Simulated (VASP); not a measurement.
Output of a VASP run:

File OUTCAR:
```
 ion  position               nearest neighbor table
   1  0.000  0.000  0.000-   2 2.59   3 2.59   3 2.59   2 2.59   3 2.59   2 2.59
   2  0.333  0.667  0.256-   1 2.59   1 2.59   1 2.59
   3  0.667  0.333  0.744-   1 2.59   1 2.59   1 2.59
  LATTYP: Found a hexagonal cell.
 ALAT       =     3.5861414607
 C/A-ratio  =     1.6971577078
 Subroutine PRICEL returns:
 Original cell was already a primitive cell.
 Subroutine GETGRP returns: Found 12 space group operations
The static configuration has the point symmetry D_3d.
The dynamic configuration has the point symmetry D_3d.
 Subroutine INISYM returns: Found 12 space group operations
 Subroutine IBZKPT returns following result:
 Found     58 irreducible k-points:

 Following reciprocal coordinates:
            Coordinates               Weight
  0.000000  0.000000  0.000000      1.000000
  0.100000  0.000000  0.000000      6.000000
  0.200000  0.000000  0.000000      6.000000
  0.300000 -0.000000  0.000000      6.000000
  0.400000 -0.000000  0.000000      6.000000
  0.500000 -0.000000  0.000000      3.000000
  0.100000  0.100000  0.000000      6.000000
  0.200000  0.100000  0.000000     12.000000
  0.300000  0.100000  0.000000     12.000000
  0.400000  0.100000  0.000000     12.000000
  0.200000  0.200000  0.000000      6.000000
  0.300000  0.200000  0.000000     12.000000
  0.400000  0.200000  0.000000      6.000000
  0.300000  0.300000  0.000000      6.000000
  0.000000  0.000000  0.200000      2.000000
  0.100000  0.000000  0.200000      6.000000
  0.000000  0.100000  0.200000      6.000000
  0.200000  0.000000  0.200000      6.000000
  0.000000  0.200000  0.200000      6.000000
  0.300000 -0.000000  0.200000      6.000000
 -0.000000  0.300000  0.200000      6.000000
  0.400000 -0.000000  0.200000      6.000000
 -0.000000  0.400000  0.200000      6.000000
  0.500000 -0.000000  0.200000      6.000000
  0.100000  0.100000  0.200000     12.000000
  0.200000  0.100000  0.200000     12.000000
 -0.100000  0.300000  0.200000     12.000000
  0.300000  0.100000  0.200000     12.000000
 -0.100000  0.400000  0.200000     12.000000
  0.400000  0.100000  0.200000     12.000000
 -0.100000  0.500000  0.200000     12.000000
  0.200000  0.200000  0.200000     12.000000
  0.300000  0.200000  0.200000     12.000000
 -0.200000  0.500000  0.200000     12.000000
  0.400000  0.200000  0.200000     12.000000
  0.300000  0.300000  0.200000     12.000000
  0.000000  0.000000  0.400000      2.000000
  0.100000  0.000000  0.400000      6.000000
  0.000000  0.100000  0.400000      6.000000
  0.200000  0.000000  0.400000      6.000000
   k-points           NKPTS =     58   k-points in BZ     NKDIM =     58   number of bands    NBANDS=     16
   number of dos      NEDOS =    301   number of ions     NIONS =      3
   total plane-waves  NPLWV =  37632
   dimension x,y,z NGX =    28 NGY =   28 NGZ =   48
   dimension x,y,z NGXF=    56 NGYF=   56 NGZF=   96
   ions per type =               1   2
   PREC   = accura    normal or accurate (medium, high low for compatibility)
   ISTART =      0    job   : 0-new  1-cont  2-samecut
   ICHARG =      2    charge: 1-file 2-atom 10-const
   ISPIN  =      1    spin polarized calculation?
   LNONCOLLINEAR =      F non collinear calculations
   LSORBIT =      F    spin-orbit coupling
   INIWAV =      1    electr: 0-lowe 1-rand  2-diag
   ENCUT  =  520.0 eV  38.22 Ry    6.18 a.u.   6.67  6.67 11.32*2*pi/ulx,y,z
   NELM   =    100;   NELMIN=  2; NELMDL= -5     # of ELM steps
   EDIFF  = 0.1E-06   stopping-criterion for ELM
   LREAL  =      F    real-space projection
   NLSPLINE    = F    spline interpolate recip. space projectors
   LMAXMIX     =    4 max onsite mixed and CHGCAR
   VOSKOWN=      0    Vosko Wilk Nusair interpolation
   EDIFFG = -.1E-01   stopping-criterion for IOM
   NSW    =     30    number of steps for IOM
...
```

OSZICAR:
```
...
       N       E                     dE             d eps       ncg     rms          rms(c)
DAV:   1    -0.120398599804E+02   -0.48685E-02   -0.37806E-01  1856   0.294E+00    0.212E-01
DAV:   2    -0.120412419888E+02   -0.13820E-02   -0.16915E-02  1944   0.794E-01    0.138E-01
DAV:   3    -0.120411893124E+02    0.52676E-04   -0.16640E-03  2832   0.293E-01    0.809E-02
DAV:   4    -0.120411470808E+02    0.42232E-04   -0.30708E-04  2352   0.110E-01    0.613E-02
DAV:   5    -0.120411445532E+02    0.25275E-05   -0.78503E-05  1976   0.653E-02    0.123E-02
DAV:   6    -0.120411452411E+02   -0.68787E-06   -0.10621E-05  2112   0.251E-02    0.506E-03
DAV:   7    -0.120411455379E+02   -0.29680E-06   -0.25697E-07  2080   0.517E-03    0.341E-03
DAV:   8    -0.120411454656E+02    0.72353E-07   -0.17903E-07  1296   0.296E-03
   2 F= -.12041145E+02 E0= -.12041194E+02  d E =-.615398E-02
       N       E                     dE             d eps       ncg     rms          rms(c)
DAV:   1    -0.120419803564E+02   -0.83482E-03   -0.30020E-01  1856   0.263E+00    0.189E-01
DAV:   2    -0.120430766815E+02   -0.10963E-02   -0.13443E-02  1944   0.712E-01    0.125E-01
DAV:   3    -0.120430317570E+02    0.44925E-04   -0.13213E-03  2832   0.264E-01    0.729E-02
DAV:   4    -0.120429988196E+02    0.32937E-04   -0.24062E-04  2336   0.985E-02    0.555E-02
DAV:   5    -0.120429970404E+02    0.17793E-05   -0.62927E-05  1960   0.586E-02    0.110E-02
DAV:   6    -0.120429976211E+02   -0.58067E-06   -0.85364E-06  2080   0.226E-02    0.456E-03
DAV:   7    -0.120429978717E+02   -0.25062E-06   -0.20852E-07  2072   0.462E-03    0.307E-03
DAV:   8    -0.120429978088E+02    0.62855E-07   -0.14171E-07  1192   0.265E-03
   3 F= -.12042998E+02 E0= -.12043040E+02  d E =-.800632E-02
       N       E                     dE             d eps       ncg     rms          rms(c)
DAV:   1    -0.120495090832E+02   -0.65112E-02   -0.30023E-01  1856   0.605E+00    0.483E-01
DAV:   2    -0.120485308842E+02    0.97820E-03   -0.61188E-02  2096   0.175E+00    0.468E-01
DAV:   3    -0.120456409723E+02    0.28899E-02   -0.30008E-02  2552   0.119E+00    0.194E-01
DAV:   4    -0.120448037759E+02    0.83720E-03   -0.37674E-03  2272   0.396E-01    0.438E-02
DAV:   5    -0.120447935604E+02    0.10216E-04   -0.17235E-04  2080   0.105E-01    0.144E-02
DAV:   6    -0.120447928167E+02    0.74370E-06   -0.12357E-05  2480   0.278E-02    0.553E-03
DAV:   7    -0.120447928444E+02   -0.27721E-07   -0.12940E-06  2288   0.917E-03    0.181E-03
DAV:   8    -0.120447928899E+02   -0.45435E-07   -0.20158E-07  1592   0.391E-03
   4 F= -.12044793E+02 E0= -.12044790E+02  d E =-.179508E-02
       N       E                     dE             d eps       ncg     rms          rms(c)
DAV:   1    -0.120548855148E+02   -0.10093E-01   -0.57714E-01  1856   0.837E+00    0.673E-01
DAV:   2    -0.120533264366E+02    0.15591E-02   -0.12267E-01  2160   0.247E+00    0.662E-01
DAV:   3    -0.120473370910E+02    0.59893E-02   -0.59465E-02  2560   0.167E+00    0.267E-01
DAV:   4    -0.120457555577E+02    0.15815E-02   -0.69449E-03  2272   0.541E-01    0.614E-02
DAV:   5    -0.120457371653E+02    0.18392E-04   -0.31515E-04  2080   0.143E-01    0.199E-02
DAV:   6    -0.120457357560E+02    0.14093E-05   -0.22533E-05  2472   0.375E-02    0.767E-03
DAV:   7    -0.120457358543E+02   -0.98321E-07   -0.23703E-06  2232   0.126E-02    0.251E-03
DAV:   8    -0.120457359520E+02   -0.97695E-07   -0.40654E-07  2024   0.549E-03
   5 F= -.12045736E+02 E0= -.12045735E+02  d E =-.273814E-02
```

**OUTCAR**
```
------------------------ aborting loop because EDIFF is reached ----------------------------------------
  FORCE on cell =-STRESS in cart. coord.  units (eV):
  Direction    XX          YY          ZZ          XY          YZ          ZX
  --------------------------------------------------------------------------------------
  Total       -0.2737292     -0.2737292     -0.2727806      0.0000000      0.0000000      0.0000000
  in kB       -6.4698853     -6.4698856     -6.4474647      0.0000000      0.0000000      0.0000000
  external PRESSURE =      -6.4624119 kB  Pullay stress =       0.0000000 kB
  volume of cell :       67.79
      direct lattice vectors                 reciprocal lattice vectors
     1.781709971 -3.086012256  0.000000000     0.280629288 -0.162021392  0.000000000
     1.781709971  3.086012256  0.000000000     0.280629288  0.162021392 -0.000000000
     0.000000000  0.000000000  6.164110646     0.000000000  0.000000000  0.162229405
  FREE ENERGIE OF THE ION-ELECTRON SYSTEM (eV)
  ---------------------------------------------------
  free  energy   TOTEN  =       -12.0457359520 eV

  energy  without entropy=      -12.0457336471  energy(sigma->0) =      -12.04573518

 reached required accuracy - stopping structural energy minimisation
```
(Selected blocks of OUTCAR.)

POSCAR:
```
TiSe2
1
    1.7930706992    -3.1056896245     0.0000000000
    1.7930706992     3.1056896245     0.0000000000
    0.0000000000     0.0000000000     6.0862476212
Ti Se
1 2
Direct
  0.0000000000   0.0000000000   0.0000000000
  0.3333330000   0.6666670000   0.2562095882
  0.6666670000   0.3333330000   0.7437904118
```

Task: Reconstruct the remaining input files.

Result: This is not unique; one that fits is the input of the run itself, optB88-vdW, plane waves, VASP's PBE PAW potentials (set 64).

INCAR:
```
AGGAC = 0.0
ALGO = Normal
EDIFF = 1E-7
EDIFFG = -0.01
ENCUT = 520
GGA = BO
IBRION = 2
ISIF = 4
ISMEAR = 1
LASPH = .TRUE.
LCHARG = .FALSE.
LMAXMIX = 4
LREAL = .FALSE.
LUSE_VDW = .TRUE.
LWAVE = .FALSE.
NELM = 100
NSW = 30
PARAM1 = 0.1833333333
PARAM2 = 0.22
PREC = Accurate
SIGMA = 0.1
SYSTEM = TiSe2
```

### KPOINTS
```
Automatic mesh
0
gamma
10 10 5
```

POTCAR, in this order: Ti_sv Se (PBE.64 set). Program: vasp_std.

The compound is TiSe2 in the 1T layered structure. This cell is one point of a volume scan, at 1.03 of the reference volume. Symmetry was kept, so distortions that lower it aren't found.
